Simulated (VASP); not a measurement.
# VP2 in VASP: further runs

The runs below take VP2 through single point, with PBEsol.

Everything below comes from runs of VASP 6.6.1. Logs are shortened: lines on timing, memory, paths and dates and some standing lists are left out, and cuts for length are marked.

### Step 1. The cell of the first run

Symmetry: P3m1, No. 156, trigonal system. Conventional cell: a = 2.957 Å, b = 2.957 Å, c = 5.169 Å, α = 90.00°, β = 90.00°, γ = 120.00°. Within 3.1 Å of V (site symmetry 3m) lie 6 P at 2.32 to 2.37 Å and 6 V at 2.96 Å. Within 3.1 Å of P (site symmetry 3m) lie 3 V at 2.37 Å and 9 P at 2.59 to 2.96 Å. Within 3.1 Å of P (site symmetry 3m) lie 3 V at 2.32 Å and 9 P at 2.59 to 2.96 Å.

### Step 2. Single point, PBEsol, collinear spin (atom 3 (P) moved 0.08 Å along z)

Input file INCAR:

```
  PREC = Accurate
  ENCUT = 520
  EDIFF = 1E-6
  ISMEAR = 0
  SIGMA = 0.05
  LREAL = False
  LASPH = True
  NELM = 150
  ALGO = Normal
  ISIF = 2
  LWAVE = False
  LCHARG = True
  ISPIN = 2
  MAGMOM = 0.05 0 0
  LORBIT = 11
  LMAXMIX = 4
  GGA = PS
  LELF = True
  LVHAR = True
  NBANDS = 22
```

Input file KPOINTS:

```
Automatic mesh
0
Gamma
  12 12 6
```

Input file POSCAR:

```
VP2
1.0
    2.9574759017      0.0000000000      0.0000000000
   -1.4787379509      2.5612492619      0.0000000000
    0.0000000000      0.0000000000      5.1694660210
V P
1 2
Direct
    0.0000000000      0.0000000000      0.0000000000
    0.3333333333      0.6666666667      0.3187655515
    0.6666666667      0.3333333333      0.6967099347
```

Potentials or basis: VASP PAW PBE potentials, release 64 (V_sv, P).

Command:

```console
cat potpaw_PBE.64/V_sv/POTCAR potpaw_PBE.64/P/POTCAR > POTCAR
mpirun -np 1 vasp_std > vasp.out
```

OUTCAR:

```text
PREC = Accurate
   ENCUT = 520
   EDIFF = 1E-6
   ISMEAR = 0
   LREAL = False
   LASPH = True
   NELM = 150
   ISIF = 2
   ISPIN = 2
   LORBIT = 11
   GGA = PS

 ion  position               nearest neighbor table
   1  0.000  0.000  0.000-   3 2.32   3 2.32   3 2.32   2 2.37   2 2.37   2 2.37
   2  0.333  0.667  0.319-   1 2.37   1 2.37   1 2.37   3 2.59   3 2.59   3 2.59
   3  0.667  0.333  0.697-   1 2.32   1 2.32   1 2.32   2 2.59   2 2.59   2 2.59

  LATTYP: Found a hexagonal cell.
 ALAT       =     2.9574759017
 C/A-ratio  =     1.7479317475

  Lattice vectors:

 A1 = (   2.9574759017,   0.0000000000,   0.0000000000)
 A2 = (  -1.4787379509,   2.5612492619,   0.0000000000)
 A3 = (   0.0000000000,   0.0000000000,   5.1694660210)

Analysis of symmetry for initial positions (statically):
=====================================================================
 Subroutine PRICEL returns:
 Original cell was already a primitive cell.

 Routine SETGRP: Setting up the symmetry group for a
 hexagonal supercell.

 Subroutine GETGRP returns: Found  6 space group operations
 (whereof  6 operations were pure point group operations)
 out of a pool of 24 trial point group operations.

The static configuration has the point symmetry C_3v.

Analysis of symmetry for dynamics (positions and initial velocities):
=====================================================================
 Subroutine PRICEL returns:
 Original cell was already a primitive cell.

 Routine SETGRP: Setting up the symmetry group for a
 hexagonal supercell.

 Subroutine GETGRP returns: Found  6 space group operations
 (whereof  6 operations were pure point group operations)
 out of a pool of 24 trial point group operations.

The dynamic configuration has the point symmetry C_3v.

Analysis of structural, dynamic, and magnetic symmetry:
=====================================================================
 Subroutine PRICEL returns:
 Original cell was already a primitive cell.

 Routine SETGRP: Setting up the symmetry group for a
 hexagonal supercell.

 Subroutine GETGRP returns: Found  6 space group operations
 (whereof  6 operations were pure point group operations)
 out of a pool of 24 trial point group operations.

The overall configuration has the point symmetry C_3v.

 Subroutine INISYM returns: Found  6 space group operations
 (whereof  6 operations are pure point group operations),
 and found     1 'primitive' translations

----------------------------------------------------------------------------------------

                                     Primitive cell

  volume of cell :      39.1578

  direct lattice vectors                    reciprocal lattice vectors
     2.957475902  0.000000000  0.000000000     0.338126170  0.195217235  0.000000000
    -1.478737951  2.561249262  0.000000000     0.000000000  0.390434471  0.000000000
     0.000000000  0.000000000  5.169466021     0.000000000  0.000000000  0.193443577

  length of vectors
     2.957475902  2.957475902  5.169466021     0.390434471  0.390434471  0.193443577

  position of ions in fractional coordinates (direct lattice)
     0.000000000  0.000000000  0.000000000
     0.333333333  0.666666667  0.318765552
     0.666666667  0.333333333  0.696709935

  ion indices of the primitive-cell ions
   primitive index   ion index
                 1           1
                 2           2
                 3           3

----------------------------------------------------------------------------------------

 KPOINTS: Automatic mesh

Automatic generation of k-mesh.
 Grid dimensions read from file:
 generate k-points for:   12   12    6

 Generating k-lattice:

  Cartesian coordinates                     Fractional coordinates (reciprocal lattice)
     0.028177181  0.016268103  0.000000000     0.083333333  0.000000000  0.000000000
     0.000000000  0.032536206  0.000000000     0.000000000  0.083333333  0.000000000
     0.000000000  0.000000000  0.032240596     0.000000000  0.000000000  0.166666667

  Length of vectors
     0.032536206  0.032536206  0.032240596

  Shift w.r.t. Gamma in fractional coordinates (k-lattice)
     0.000000000  0.000000000  0.000000000

 Subroutine IBZKPT returns following result:
 ===========================================

 Found    100 irreducible k-points:

 Following reciprocal coordinates:
            Coordinates               Weight
  0.000000  0.000000  0.000000      1.000000
  0.083333  0.000000  0.000000      6.000000
  0.166667 -0.000000  0.000000      6.000000
  0.250000  0.000000  0.000000      6.000000
  0.333333 -0.000000  0.000000      6.000000
  0.416667  0.000000  0.000000      6.000000
[... 16 lines left out ...]
  0.166667 -0.000000  0.166667      6.000000
  0.000000  0.166667  0.166667      6.000000
 [... further k-points ...]
   k-points           NKPTS =    100   k-points in BZ     NKDIM =    100   number of bands    NBANDS=     22
   number of dos      NEDOS =    301   number of ions     NIONS =      3
   total plane-waves  NPLWV =  23040
   dimension x,y,z NGX =    24 NGY =   24 NGZ =   40
   dimension x,y,z NGXF=    48 NGYF=   48 NGZF=   80
   ions per type =               1   2
   NGX,Y,Z   is equivalent  to a cutoff of  13.49, 13.49, 12.86 a.u.
   NGXF,Y,Z  is equivalent  to a cutoff of  26.98, 26.98, 25.73 a.u.
 SYSTEM =  unknown system
   PREC   = accura    normal or accurate (medium, high low for compatibility)
   ISTART =      0    job   : 0-new  1-cont  2-samecut
   ICHARG =      2    charge: 1-file 2-atom 10-const
   ISPIN  =      2    spin polarized calculation?
   LNONCOLLINEAR =      F non collinear calculations
   LSORBIT =      F    spin-orbit coupling
   LASPH  =      T    aspherical Exc in radial PAW
   ENCUT  =  520.0 eV  38.22 Ry    6.18 a.u.   5.50  5.50  9.61*2*pi/ulx,y,z
   NELM   =    150;   NELMIN=  2; NELMDL= -5     # of ELM steps
   EDIFF  = 0.1E-05   stopping-criterion for ELM
   LREAL  =      F    real-space projection
   EDIFFG = 0.1E-04   stopping-criterion for IOM
   NSW    =      0    number of steps for IOM
   IBRION =     -1    ionic relax: 0-MD 1-quasi-New 2-CG
   NFREE  =      0    steps in history (QN), initial steepest desc. (CG)
   ISIF   =      2    stress and relaxation
   ISYM   =      2    0-nonsym 1-usesym 2-fastsym
   POTIM  = 0.5000    time-step for ionic-motion
   TEBEG  =    0.0;   TEEND  =   0.0 temperature during run
   PSTRESS=    0.0 pullay stress
   NELECT =      23.0000    total number of electrons
   NUPDOWN=      -1.0000    fix difference up-down
   EMIN   =  10.00;   EMAX   =-10.00  energy-range for DOS
   EFERMI =   0.00;   METHOD = LEGACY
   ISMEAR =     0;   SIGMA  =   0.05  broadening in eV -4-tet -1-fermi 0-gaus
   EFERMI_NEDOS =   21; number of points for ismear=-14 and -15
   IALGO  =     38    algorithm
   IMIX   =      4    mixing-type and parameters
     AMIX     =   0.40;   BMIX     =  1.00
     AMIX_MAG =   1.60;   BMIX_MAG =  1.00
  volume/ion in A,a.u.               =      13.05        88.08
  Fermi-wavevector in a.u.,A,eV,Ry     =   1.371022  2.590857 25.574901  1.879702
  Thomas-Fermi vector in A             =   2.496756
   LORBIT       =     11    0 simple, 1 ext, 2 COOP (PROOUT), +10 PAW based schemes
   GGA     = PS    functional components
   LHFCALC =     F    Hartree Fock is set to
   AEXX    =    0.0000 exact exchange contribution
   IVDW    =     0    specifies the selected vdW correction
   LEPSILON=     F    determine dielectric tensor
   LRPA    =     F    only Hartree local field effects (RPA)
 spin polarized calculation
 Gauss-broadening in eV      SIGMA  =   0.05
  energy-cutoff  :      520.00
  volume of cell :       39.16
 maximum number of plane-waves:      1081
 NGX is ok and might be reduce to    24
   NGX = 11   NGY = 11   NGZ = 19

 number of electron      23.0000001 magnetization      -0.0000480

 number of electron      23.0000001 magnetization       0.0000135

 Free energy of the ion-electron system (eV)
  ---------------------------------------------------
  ext. energy  EPLUGINS =         0.00000000
  ---------------------------------------------------
  free energy    TOTEN  =       -22.41324245 eV

  energy without entropy =      -22.41073531  energy(sigma->0) =      -22.41198888

 E-fermi :  10.3563     XC(G=0): -12.3408

 val. band max:       10.3205545947   @ k =   0.2500   0.0833   0.3333
 cond. band min:      10.3587527711   @ k =   0.0833   0.0833   0.5000
 fundamental gap:      0.0381981763
 Fermi energy:        10.3563152755

 spin component 1

 k-point     1 :       0.0000    0.0000    0.0000
  band No.  band energies     occupation
      1     -53.1650      1.00000
      2     -27.1503      1.00000
      3     -27.0610      1.00000
      4     -27.0610      1.00000
      5      -4.5742      1.00000
      6       0.1085      1.00000
[... 14 lines left out ...]
     21      21.7715      0.00000
     22      23.4358      0.00000
[... 552 lines left out ...]
  band No.  band energies     occupation
      1     -53.1549      1.00000
      2     -27.1394      1.00000
      3     -27.1350      1.00000
      4     -27.0789      1.00000
      5      -3.8822      1.00000
      6      -0.0011      1.00000
[... 14 lines left out ...]
     21      22.3587      0.00000
     22      22.6465      0.00000

 [... further k-points ...]

 spin component 2

 k-point     1 :       0.0000    0.0000    0.0000
  band No.  band energies     occupation
      1     -53.1651      1.00000
      2     -27.1503      1.00000
      3     -27.0611      1.00000
      4     -27.0611      1.00000
      5      -4.5742      1.00000
      6       0.1085      1.00000
[... 14 lines left out ...]
     21      21.7715      0.00000
     22      23.4358      0.00000
[... 552 lines left out ...]
  band No.  band energies     occupation
      1     -53.1549      1.00000
      2     -27.1395      1.00000
      3     -27.1350      1.00000
      4     -27.0789      1.00000
      5      -3.8822      1.00000
      6      -0.0011      1.00000
[... 14 lines left out ...]
     21      22.3587      0.00000
     22      22.6465      0.00000

 [... further k-points ...]
[... 5 lines left out ...]
  --------------------------------------------------------------------------------------
  -------------------------------------------------------------------------------------
  Total        0.4967857      0.4967857      1.3068963     -0.0000000      0.0000000     -0.0000000
  in kB       20.3264213     20.3264213     53.4728067     -0.0000000      0.0000000     -0.0000000
  external PRESSURE =      31.3752164 kB  Pullay stress =       0.0000000 kB

 VOLUME and BASIS-vectors are now :
 -----------------------------------------------------------------------------
  energy-cutoff  :      520.00
  volume of cell :       39.16
      direct lattice vectors                 reciprocal lattice vectors
     2.957475902  0.000000000  0.000000000     0.338126170  0.195217235  0.000000000
    -1.478737951  2.561249262  0.000000000     0.000000000  0.390434471  0.000000000
     0.000000000  0.000000000  5.169466021     0.000000000  0.000000000  0.193443577

 POSITION                                       TOTAL-FORCE (eV/Angst)
 -----------------------------------------------------------------------------------
      0.00000      0.00000      0.00000        -0.000000      0.000000      0.726027
     -0.00000      1.70750      1.64785         0.000000     -0.000000      0.213268
      1.47874      0.85375      3.60162        -0.000000      0.000000     -0.939294
 -----------------------------------------------------------------------------------
    total drift:                                0.000000     -0.000000     -0.000149

  FREE ENERGIE OF THE ION-ELECTRON SYSTEM (eV)
  ---------------------------------------------------
  free  energy   TOTEN  =       -22.4132424529 eV

  energy  without entropy=      -22.4107353081  energy(sigma->0) =      -22.41198888

 total charge

# of ion       s       p       d       tot
------------------------------------------
    1        2.271   6.278   3.317  11.865
    2        1.074   1.349   0.000   2.422
    3        1.069   1.381   0.000   2.450
--------------------------------------------------
tot          4.414   9.007   3.317  16.738

 magnetization (x)

# of ion       s       p       d       tot
------------------------------------------
    1        0.000   0.000   0.000   0.000
    2       -0.000  -0.000   0.000  -0.000
    3        0.000  -0.000   0.000  -0.000
--------------------------------------------------
tot          0.000   0.000   0.000   0.000
```

It took 56 s on 1 thread of Intel Xeon 8481C, shared host; peak memory 0.27 GiB.

Results:

| Property | Result |
| --- | --- |
| Free energy | -22.4132 eV |
| Pressure | 3.1 GPa |
| Largest force | 0.939 eV/Å |
| Net moment | 0.00 μB per cell |
| Valence electrons inside the program's atomic spheres | V 11.87; P 2.42, 2.45 |

Forces in eV/Å, atoms in the order of the input:
```
V    0.000  0.000  0.726
P    0.000  0.000  0.213
P    0.000  0.000 -0.939
```

Caveat: the cell differs from its parent crystal (atom 3 (P) moved 0.08 Å along z); the cell stands under pressure; the PAW data sets were made with another functional, which shifts forces and pressure a little.

### Step 3. Single point, PBEsol, collinear spin (13.31 Å³/atom)

This run uses another cell than the first one, of 13.31 Å³/atom.

Input file INCAR:

```
ALGO = Normal
EDIFF = 1E-6
ENCUT = 520
GGA = PS
ISIF = 2
ISMEAR = 0
ISPIN = 2
LASPH = True
LCHARG = False
LMAXMIX = 4
LORBIT = 11
LREAL = False
LWAVE = False
MAGMOM = 0.05 0 0
NBANDS = 22
NELM = 150
PREC = Accurate
SIGMA = 0.05
```

Input file KPOINTS:

```
k-points
0
Gamma
  12 12 6
```

Input file POSCAR:

```
VP2
1.0
    2.9792930767      0.0000000000      0.0000000000
   -1.4896465384      2.5801434898      0.0000000000
    0.0000000000      0.0000000000      5.1959125270
V P
1 2
Direct
    0.0000000000      0.0000000000      0.0000000000
    0.3333333333      0.6666666667      0.3169324872
    0.6666666667      0.3333333333      0.6830675128
```

Potentials or basis: VASP PAW PBE potentials, release 64 (V_sv, P).

Command:

```console
cat potpaw_PBE.64/V_sv/POTCAR potpaw_PBE.64/P/POTCAR > POTCAR
mpirun -np 1 vasp_std > vasp.out
```

Wall time 62 s (1 thread of Intel Xeon 8481C, shared host); peak memory 0.27 GiB.

The run converged. Its results:

* Free energy: -22.4452 eV
* Pressure: -2.4 GPa
* Largest force: 0.003 eV/Å
* Net moment: 0.00 μB per cell
* Valence electrons inside the program's atomic spheres: V 11.77; P 2.42

Forces on the atoms (eV/Å):
```
V    0.000  0.000  0.000
P    0.000  0.000  0.003
P    0.000  0.000 -0.003
```

Stress tensor (GPa, compression positive):
```
-2.42  0.00  0.00
 0.00 -2.42  0.00
 0.00  0.00 -2.24
```

Levels at points of the mesh, in eV from the Fermi level:
Spin up:
```tsv
k point	band 8	band 9	band 10	band 11	band 12	band 13	band 14	band 15
(0.00, 0.00, 0.00)	-0.92	-0.92	-0.34	0.80	0.80	3.97	3.97	4.29
(0.50, 0.00, 0.00)	-4.19	-2.76	-2.25	-0.98	-0.40	0.14	2.23	2.76
(0.00, 0.00, 0.50)	-2.80	-0.81	-0.81	0.72	0.72	2.70	2.70	3.57
(0.50, 0.00, 0.50)	-6.18	-2.88	-1.87	-1.18	1.64	2.22	2.43	2.73
```
Spin down:
```
           k point  band 9  band 10  band 11  band 12  band 13  band 14
(0.00, 0.00, 0.00)   -0.92    -0.34     0.80     0.80     3.97     3.97
(0.50, 0.00, 0.00)   -2.76    -2.25    -0.98    -0.40     0.14     2.23
(0.00, 0.00, 0.50)   -0.81    -0.81     0.72     0.72     2.70     2.70
(0.50, 0.00, 0.50)   -2.88    -1.87    -1.18     1.64     2.22     2.43
```

Caveat: the PAW data sets were made with another functional, which shifts forces and pressure a little.

(Part 1 of 2 ends here.)
